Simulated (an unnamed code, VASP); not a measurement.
## LiF in two plane-wave programs

One calculation is typed for both programs; each brings its own data sets. How far apart do they land? The cell is generated by rule, not measured, and may not be a known phase. The structure shown is the end of the unnamed-code relaxation below.

Main program and level: unnamed code; plane waves, with VASP 6.6.1 beside it; r2SCAN.

The structure was built from a prototype and need not be the compound's stable phase.

### 1. The starting structure

It takes space group I4/mmm (No. 139, tetragonal). The conventional cell has a = 2.942 Å, b = 2.942 Å, c = 3.887 Å, α = 90.00°, β = 90.00°, γ = 90.00°. Nearest to F lie 6 Li at 1.94 to 2.08 Å. Nearest to Li lie 6 F at 1.94 to 2.08 Å. Farther neighbours and most contacts between anions are not listed.

### 2. The unnamed code: relaxation, r2SCAN

The unnamed code runs on its default PAW (the set named soft_2) files.

This run makes the geometry at which the two programs are then compared.

File input.yaml:

```yaml
crystal:
  lattice:
    - [2.942, 0.0, 0.0]
    - [0.0, 2.942, 0.0]
    - [0.0, 0.0, 4.0065685896]
  atoms:
    - { symbol: F, position: [0.0, 0.0, 0.0] }
    - { symbol: Li, position: [0.5, 0.5, 0.0] }
    - { symbol: F, position: [0.5, 0.5, 0.5] }
    - { symbol: Li, position: [0.0, 0.0, 0.5] }
kpoints:
  mp_grid: { grid: [8, 8, 6] }
scf:
  occupations: { method: fixed }
  max_iter: 120
hamiltonian:
  xc: r2scan
output: {}
relax:
  f_tol: 0.01
  max_steps: 40
  cell: { fix: [a, b, angles] }
```

Command:

```console
$ dft run input.yaml --threads 4 --pin off --max-ram 10240MiB --backend cpu --events-out ev --progress --plain --runs-dir out
```

Numbers of over 12 decimals in the logs are rounded to 6 here.

Output:

```text
Engine: dft, aarch64-unknown-linux-gnu
Pseudopotentials: kind: paw
Pseudopotential: F, paw, valence charge 7, recommended cutoff 500 eV (meta_gga), F.paw
Pseudopotential: Li, paw, valence charge 3, recommended cutoff 500 eV (meta_gga), Li.paw
Functional definition: r2SCAN
  parameter k0 = 0.174
  parameter k1 = 0.065
  parameter a1 = 4.9479
  exchange = r2scan_x(k0 = k0, k1 = k1, a1 = a1)
  correlation = r2scan_c
Crystal: 4 atoms, lattice volume = 34.678 Å³
Basis set: ecut = 500 eV, 887 PW (Γ), exchange–correlation on 96×96×120 points (64 copies of the dense FFT grid, shifted against one another)
Bands: 14, of which v1, the nominal top of the filled ones, is band 10 counted from 1 (9 counted from 0)
Symmetry: 32 space group operations
Space group: I4/mmm (ITA 139), of the structure as read, at distance tolerance 3.3e-5 Å
k-points: 60 of 384
Non-local potential: F, projectors of the file, l = 0: 2, l = 1: 2, l = 2: 1
Non-local potential: Li, projectors of the file, l = 0: 3, l = 1: 2, l = 2: 1
PAW form: soft (Blöchl's): semilocal exchange-correlation on the pseudo side does not see the compensation charge
PAW frozen core: F, regenerated for the run's functional (the file was generated under x = pbe(κ = 0.804, μ = 0.219515), c = pbe(β = 0.066725))
PAW one-centre angular grid: F, 302 points (default); XC on 160 Gauss nodes
PAW one-centre angular grid: Li, 302 points (default); XC on 327 of its mesh's 2665 points in the sphere
Initial density: superposition of atomic densities (neutral atoms: chi_scale 0, normalization atom), corrected by the library's trained network
Initial wavefunctions: pseudopotential atomic-orbital guess
Functional: x = r2scan, c = r2scan; τ floored in thin density (d = 2e-4 eV/Å³)
SCF iter   1: F=—  HF=-2036.519430 eV  |F-HF|=—  |Δ(HF+E_count)|=         —  Δρ=7.84e-3  dr2=1.95e-2  dr2_τ=6.14e-2  ethr=1.77e-3  ⟨swp⟩=4.0  Hψ=3827  notcnv=0  defer=102
preconditioner: auto → none  [insulator: Δε(μ)=9.680 eV  Ē_g=21.236 eV  n_scr=6 (ndim 8)  ℏωp=25.2 eV  f_vac=0.000  ε∞_Penn≈2.4]
SCF iter   2: F=—  HF=-2036.603251 eV  |F-HF|=—  |Δ(HF+E_count)|=   8.38e-2  Δρ=4.77e-3  dr2=2.03e-3  dr2_τ=6.96e-4  ethr=9.73e-5  ⟨swp⟩=3.0  Hψ=2067  notcnv=0  defer=104
SCF iter   3: F=—  HF=-2036.602984 eV  |F-HF|=—  |Δ(HF+E_count)|=   2.67e-4  Δρ=1.57e-3  dr2=3.85e-4  dr2_τ=6.53e-5  ethr=1.02e-5  ⟨swp⟩=2.2  Hψ=1339  notcnv=0  defer=118
SCF iter   4: F=—  HF=-2036.602905 eV  |F-HF|=—  |Δ(HF+E_count)|=   7.88e-5  Δρ=4.38e-4  dr2=2.78e-5  dr2_τ=4.81e-6  ethr=1.93e-6  ⟨swp⟩=2.0  Hψ=962  notcnv=0  defer=110
SCF iter   5: F=—  HF=-2036.602900 eV  |F-HF|=—  |Δ(HF+E_count)|=   5.60e-6  Δρ=6.36e-5  dr2=4.55e-7  dr2_τ=1.21e-7  ethr=1.39e-7  ⟨swp⟩=1.0  Hψ=840  notcnv=0
SCF iter   6: F=-2036.602900 eV  HF=-2036.602900 eV  |F-HF|=1.12e-8  |Δ(HF+E_count)|=   2.92e-7  Δρ=6.91e-6  dr2=4.37e-9  dr2_τ=1.78e-9  ethr=5.00e-10  ⟨swp⟩=3.1  Hψ=2287  notcnv=0
SCF 1 converged in 6 iterations: F = -2036.602900 eV  dr2 = 4.37e-9
  greatest PAW one-centre occupation: 0.999 electrons in one spin orbital (limit 2), on the Li atom at site 3 (counted from 0), in its partial waves of l = 0
relax step   1: F+E_penalty+E_count = -2036.60289981 eV  Δ(F+E_penalty+E_count) = +0.000e0 eV  max|allowed force component| = 2.148e-30 eV/Å  Δτ_max = 0.0000 Å  P = -5.470 GPa  Ω = 34.678 Å³  fix = [a, b, alpha, beta, gamma]  reactions: a -6.162, b -6.162 GPa  (6 SCF iters, dr2 threshold 1.00e-7 eV, accepted)
[...]
relax step   3: F+E_penalty+E_count = -2036.61738872 eV  Δ(F+E_penalty+E_count) = -9.283e-3 eV  max|allowed force component| = 5.001e-30 eV/Å  Δτ_max = 0.0000 Å  P = -2.891 GPa  Ω = 33.459 Å³  energy of the carried Pulay correction = +8.752e-4 eV  fix = [a, b, alpha, beta, gamma]  reactions: a -4.779, b -4.779 GPa  (5 SCF iters, dr2 threshold 4.00e-7 eV, accepted)
[...]
relax step   4: F+E_penalty+E_count = -2036.61771576 eV  Δ(F+E_penalty+E_count) = -3.270e-4 eV  max|allowed force component| = 2.579e-30 eV/Å  Δτ_max = 0.0000 Å  P = -3.401 GPa  Ω = 33.668 Å³  energy of the carried Pulay correction = +7.215e-4 eV  fix = [a, b, alpha, beta, gamma]  reactions: a -5.033, b -5.033 GPa  (4 SCF iters, dr2 threshold 4.00e-7 eV, accepted)
[...]
relax step   5: F+E_penalty+E_count = -2036.61774814 eV  Δ(F+E_penalty+E_count) = -3.239e-5 eV  max|allowed force component| = 2.995e-29 eV/Å  Δτ_max = 0.0000 Å  P = -3.334 GPa  Ω = 33.640 Å³  energy of the carried Pulay correction = +7.419e-4 eV  fix = [a, b, alpha, beta, gamma]  reactions: a -5.000, b -5.000 GPa  (3 SCF iters, dr2 threshold 4.63e-8 eV, accepted)
[...]
relax step   6: F+E_penalty+E_count = -2036.61684256 eV  Δ(F+E_penalty+E_count) = +9.056e-4 eV  max|allowed force component| = 1.482e-29 eV/Å  Δτ_max = 0.0000 Å  P = -3.308 GPa  Ω = 33.640 Å³  fix = [a, b, alpha, beta, gamma]  reactions: a -4.983, b -4.983 GPa  stress off target by 4.20e-2 GPa on what of the cell is left free  SCF on the basis re-selected at this cell (its energy is not comparable with the rows above)  (6 SCF iters)
basis re-selected at this cell: Δ(F+E_penalty+E_count) = +9.056e-4 eV, ΔP = +0.026 GPa vs the last step (what re-selecting the basis moved, of the pressure what is left beyond the Pulay correction that the steps carried, after the strain that the cell walked since its last selection, with what the two solves' SCF thresholds leave and, on support functions, any second-order correction that the steps lacked; it is no m [...]
SCF converged after 6 iterations
Free energy (F): -2036.616843 eV
Harris-Foulkes:  -2036.616843 eV  (|F-HF|=7.28e-12)
Internal energy: -2036.616843 eV  (E = F + TS)
E sigma→0 (E₀):  -2036.616843 eV
Fermi energy:    0.185970 eV
--- Per-component energies (eV) ---
  E_band       = -260.851468
  E_kinetic    = 463.755777
  E_local      = -1304.884041  (includes V_loc(G=0)·N_el)
  E_nonlocal   = 79.192933
  E_hartree    = 459.506790
  E_xc         = -181.943121
  E_vxc        = -266.317982  (∫ρ·V_xc dr)
  E_paw        = -449.997009  (= ΣΔE_a)
  E_vpaw       = -171.071605  (= ΣTr[D̂ρ^β])
  E_aug_tail   = 0.002022  (compensation charges beyond the density's cutoff)
  E_vtau       = 19.457735  (kinetic-family band-sum trace: ∫τ·v_τ [+ j·A + Jᵃ·Aᵃ] dr)
  E_ewald      = -1102.187411
  E_core_change = -0.062783  (= ΣΔE_core)
  E_smearing   = -0.000000  (= −TS)
  E_closure    = -0.000000  (closes the sum)
  Σ components = -2036.616843   (vs F -2036.616843, Δ=0.00e0)
--- Forces (eV/Å), atoms counted from 1 ---
  atom   1  F      0.00000000    -0.00000000     0.00000000
  atom   2  Li    -0.00000000    -0.00000000     0.00000000
  atom   3  F      0.00000000    -0.00000000     0.00000000
  atom   4  Li     0.00000000    -0.00000000    -0.00000000
  max |Σ_I F_I| component: 5.20e-29 eV/Å
--- Stress (GPa, compression-positive) ---
       -4.982953      -0.000000       0.000000
       -0.000000      -4.982953       0.000000
        0.000000       0.000000       0.042010
  P = ⅓ Tr σ = -3.3080 GPa (-33.080 kbar)
--- Relaxed structure (5 steps of the walk, 5 accepted, 1 SCFs on fresh bases) ---
  F+E_penalty+E_count = -2036.61684256 eV   max|allowed force component| = 1.482e-29 eV/Å   (the final SCF, on the basis selected at the relaxed cell)
  cell:  # Å, volume = 33.6400 Å³
    - [2.942, 0, 0.0]
    - [0, 2.942, 0.0]
    - [0.0, 0.0, 3.886608]
  atoms:
    - { symbol: F, position: [0, 0, 0] }
    - { symbol: Li, position: [0.500000, 0.500000, 0] }
    - { symbol: F, position: [0.500000, 0.500000, 0.500000] }
    - { symbol: Li, position: [0, 0, 0.500000] }
```

Elapsed: 5.4 s, on 4 threads of Arm Neoverse V2, shared host; peak memory 0.4 GiB.

In the SCF lines HF is the Harris–Foulkes energy and dr2 the Hartree energy of the density residual, in eV; the loop may stop once dr2 is under the threshold and the program's other checks hold. Hψ counts applications of the Hamiltonian.

### 3. VASP: single point, r2SCAN

The same cell, functional and mesh now go to VASP, with its own data sets.

Lines of VASP's logs that name or quote its potential files are left out.

File INCAR:

```
SYSTEM = LiF
PREC = Accurate
ENCUT = 830
EDIFF = 1E-06
NELM = 120
ISMEAR = 0
SIGMA = 0.01
LREAL = .FALSE.
ALGO = Normal
METAGGA = R2SCAN
LASPH = .TRUE.
NBANDS = 16
LORBIT = 11
LWAVE = .FALSE.
LCHARG = .FALSE.
ISIF = 2
GGA_COMPAT = .FALSE.
EFERMI = MIDGAP
LMIXTAU = .TRUE.
KPAR = 2
```

File POSCAR:

```
LiF
1.0
    2.9420000000      0.0000000000      0.0000000000
    0.0000000000      2.9420000000      0.0000000000
    0.0000000000      0.0000000000      3.8866077848
F Li
2 2
Direct
    0.0000000000      0.0000000000      0.0000000000
    0.5000000000      0.5000000000      0.5000000000
    0.5000000000      0.5000000000      0.0000000000
    0.0000000000      0.0000000000      0.5000000000
```

File KPOINTS:

```
Automatic mesh
0
Gamma
8 8 6
0 0 0
```

The projector-augmented-wave data sets are F and Li_sv (PBE family, release 64).

Command:

```console
$ mpirun -np 2 vasp_std
```

Output:

```text
[banner, memory and clock lines left out]
running    2 mpi-ranks, on    1 nodes
 distrk:  each k-point on    1 cores,    2 groups
 distr:  one band on    1 cores,    1 groups

 POSCAR found type information on POSCAR F Li
 POSCAR found :  2 types and       4 ions
|                                                                             |
|               ----> ADVICE to this user running VASP <----                  |
|                                                                             |
|     You enforced a specific xc type in the INCAR file but a different       |
|     [... a line on the potential file left out ...]
|     I HOPE YOU KNOW WHAT YOU ARE DOING!                                     |
|                                                                             |

 LDA part: xc-table for (None), standard interpolation
 POSCAR, INCAR and KPOINTS ok, starting setup
 FFT: planning ... GRIDC
 FFT: planning ... GRID_SOFT
 FFT: planning ... GRID
 WAVECAR not read
 entering main loop
       N       E                     dE             d eps       ncg     rms          rms(c)
DAV:   1     0.136593910554E+03    0.13659E+03   -0.14377E+04  1920   0.193E+03
DAV:   2    -0.201511764233E+02   -0.15675E+03   -0.15282E+03  2352   0.405E+02
DAV:   3    -0.297004255542E+02   -0.95492E+01   -0.94959E+01  3544   0.741E+01
DAV:   4    -0.299345251218E+02   -0.23410E+00   -0.23407E+00  2152   0.106E+01
DAV:   5    -0.299361422200E+02   -0.16171E-02   -0.16170E-02  2672   0.895E-01    0.553E+00
DAV:   6    -0.249926739446E+02    0.49435E+01   -0.11010E+00  2544   0.872E+00    0.204E+00
DAV:   7    -0.234926945578E+02    0.15000E+01   -0.79147E-01  2424   0.106E+01    0.145E+00
DAV:   8    -0.253329740498E+02   -0.18403E+01   -0.33753E-01  2264   0.725E+00    0.112E+00
DAV:   9    -0.232369683718E+02    0.20960E+01   -0.84588E-01  1920   0.865E+00    0.221E+00
DAV:  10    -0.237581586491E+02   -0.52119E+00   -0.77736E-01  1920   0.794E+00    0.127E-01
DAV:  11    -0.237610087233E+02   -0.28501E-02   -0.10359E-02  2608   0.110E+00    0.123E-01
DAV:  12    -0.237551541603E+02    0.58546E-02   -0.35249E-03  1960   0.721E-01    0.105E-01
DAV:  13    -0.237635794815E+02   -0.84253E-02   -0.25713E-03  1936   0.670E-01    0.120E-01
DAV:  14    -0.237630952853E+02    0.48420E-03   -0.56655E-04  2144   0.323E-01    0.660E-02
DAV:  15    -0.237631813306E+02   -0.86045E-04   -0.48808E-05  2392   0.923E-02    0.699E-02
DAV:  16    -0.237630524861E+02    0.12884E-03   -0.12255E-04  2184   0.121E-01    0.274E-02
DAV:  17    -0.237630786055E+02   -0.26119E-04   -0.20589E-05  2632   0.497E-02    0.135E-02
DAV:  18    -0.237631192055E+02   -0.40600E-04   -0.12903E-05  2024   0.497E-02    0.843E-03
DAV:  19    -0.237631231304E+02   -0.39248E-05   -0.26390E-06  2160   0.255E-02    0.738E-04
DAV:  20    -0.237631219480E+02    0.11824E-05   -0.30805E-07  1976   0.761E-03    0.133E-03
DAV:  21    -0.237631222095E+02   -0.26146E-06   -0.90453E-08  1656   0.425E-03
   1 F= -.23763122E+02 E0= -.23763122E+02  d E =0.000000E+00
```

From OUTCAR (step 3):

```text
ion  position               nearest neighbor table
   1  0.000  0.000  0.000-   4 1.94   4 1.94   3 2.08   3 2.08   3 2.08   3 2.08
   2  0.500  0.500  0.500-   3 1.94   3 1.94   4 2.08   4 2.08   4 2.08   4 2.08
   3  0.500  0.500  0.000-   2 1.94   2 1.94   1 2.08   1 2.08   1 2.08   1 2.08
   4  0.000  0.000  0.500-   1 1.94   1 1.94   2 2.08   2 2.08   2 2.08   2 2.08

  LATTYP: Found a simple tetragonal cell.
 ALAT       =     2.9420000000
 C/A-ratio  =     1.3210767453

 Subroutine GETGRP returns: Found 16 space group operations
 (whereof 16 operations were pure point group operations)

The static configuration has the point symmetry D_4h.

 Found     60 irreducible k-points:

   k-points           NKPTS =     60   k-points in BZ     NKDIM =     60   number of bands    NBANDS=     16

   dimension x,y,z NGX =    28 NGY =   28 NGZ =   40
   dimension x,y,z NGXF=    56 NGYF=   56 NGZF=   80

   ENCUT  =  830.0 eV  61.00 Ry    7.81 a.u.   6.91  6.91  9.13*2*pi/ulx,y,z

   NELECT =      20.0000    total number of electrons

 k-points in reciprocal lattice and weights: Automatic mesh
   0.00000000  0.00000000  0.00000000       0.003
   0.12500000  0.00000000  0.00000000       0.010
   0.25000000  0.00000000  0.00000000       0.010
   0.37500000  0.00000000  0.00000000       0.010
   0.50000000  0.00000000  0.00000000       0.005
   0.12500000  0.12500000  0.00000000       0.010
   0.25000000  0.12500000  0.00000000       0.021
   0.37500000  0.12500000  0.00000000       0.021
   0.50000000  0.12500000  0.00000000       0.010
[...]
0.50000000  0.37500000  0.50000000       0.010
   0.50000000  0.50000000  0.50000000       0.003

 average (electrostatic) potential at core
       1 -81.4212       2 -81.4212       3 -65.6695       4 -65.6695

 E-fermi :   3.1824

 k-point     1 :       0.0000    0.0000    0.0000
  band No.  band energies     occupation
    ...
      6      -2.9220      2.00000
      7      -2.9220      2.00000
      8      -1.9606      2.00000
      9      -1.7746      2.00000
     10      -1.7746      2.00000
     11       8.1395      0.00000
     12      14.8426      0.00000
     13      14.8711      0.00000
     14      17.0399      0.00000
     15      19.0824      0.00000
    ...

 k-point     2 :       0.1250    0.0000    0.0000
  band No.  band energies     occupation
    ...
      6      -3.0627      2.00000
      7      -2.8523      2.00000
      8      -2.0409      2.00000
      9      -2.0197      2.00000
     10      -1.7870      2.00000
     11       8.4313      0.00000
     12      14.3932      0.00000
     13      14.8535      0.00000
     14      17.1636      0.00000
     15      18.9312      0.00000
    ...

 k-point     3 :       0.2500    0.0000    0.0000
  band No.  band energies     occupation
    ...
      6      -3.3640      2.00000
      7      -2.6625      2.00000
      8      -2.5896      2.00000
      9      -2.2840      2.00000
     10      -1.8370      2.00000
     11       9.1512      0.00000
     12      13.2560      0.00000
     13      14.9254      0.00000
     14      17.9173      0.00000
     15      18.5985      0.00000
    ...

  Total       -1.2114752     -1.2114752     -0.0914937      0.0000000      0.0000000      0.0000000
  in kB      -57.6991021    -57.6991021     -4.3575856      0.0000000      0.0000000      0.0000000
  external PRESSURE =     -39.9185966 kB  Pullay stress =       0.0000000 kB

  energy-cutoff  :      830.00
  volume of cell :       33.64
      direct lattice vectors                 reciprocal lattice vectors
     2.942000000  0.000000000  0.000000000     0.339904827  0.000000000  0.000000000
     0.000000000  2.942000000  0.000000000     0.000000000  0.339904827  0.000000000
     0.000000000  0.000000000  3.886607785     0.000000000  0.000000000  0.257293778

 POSITION                                       TOTAL-FORCE (eV/Angst)
 -----------------------------------------------------------------------------------
      0.00000      0.00000      0.00000        -0.000000     -0.000000      0.000000
      1.47100      1.47100      1.94330         0.000000      0.000000     -0.000000
      1.47100      1.47100      0.00000        -0.000000     -0.000000      0.000000
      0.00000      0.00000      1.94330        -0.000000     -0.000000      0.000000
 -----------------------------------------------------------------------------------
    total drift:                                0.000000      0.000000      0.000000

  FREE ENERGIE OF THE ION-ELECTRON SYSTEM (eV)
  ---------------------------------------------------
  free  energy   TOTEN  =       -23.7631222095 eV

  energy  without entropy=      -23.7631222095  energy(sigma->0) =      -23.76312221

 total charge
# of ion       s       p       d       tot
------------------------------------------
    1        1.727   4.434   0.000   6.161
    2        1.727   4.434   0.000   6.161
    3        2.012   0.014   0.000   2.026
    4        2.012   0.014   0.000   2.026
--------------------------------------------------
tot          7.478   8.895   0.000  16.373

[... 3 further parts left out ...]
```

The run ends at a pressure of -3.99 GPa.

### 4. Comparison

Known differences besides the potentials themselves: VASP keeps PBE cores, the unnamed code makes them for the functional; fixed occupations in the unnamed code, narrow Gaussian smearing in VASP; the cutoff is 500 eV in the unnamed code and 830 eV in VASP; the unnamed code's pressure holds a Pulay correction, VASP's none. Total energies have different zeros and are not compared.

Both answers:

| quantity | unnamed code | VASP | difference |
| --- | --- | --- | --- |
| pressure (GPa) | -3.31 | -3.99 | +0.68 |
| gap on the k mesh (eV) | 9.722 | 9.914 | -0.192 |

A gap on the mesh is an upper bound, since the band edges may lie between its points.

### 5. Summary of results

```
difference in gap on the k mesh (single point, r2SCAN) : -0.19 eV
difference in pressure (single point, r2SCAN)          : 0.68 GPa
```

**Reading.** The difference in gap on the k mesh is -0.19 eV (single point, r2SCAN), beyond the 0.08 eV picked in this series as the mark of a large difference. What causes the difference of the single point, r2SCAN pair stays open here. Such differences can come from data sets, numerical settings and the points named under the comparisons, not from the functional's error against experiment.

[Lines on the potential files, build, host, timing and source positions are cut from VASP's logs without a mark.]

[Logs are printed without paths, hosts, clocks, repeated set-up lines and the standing remarks that a program may print on its own settings, such as how far it seeks lower states.]

[Hosts, paths, dates, database ids (printed as entryN), source tags and the programs' standing remarks are cut or masked in the printed files.]

[VASP runs that did not converge can be left out without a line of their own.]
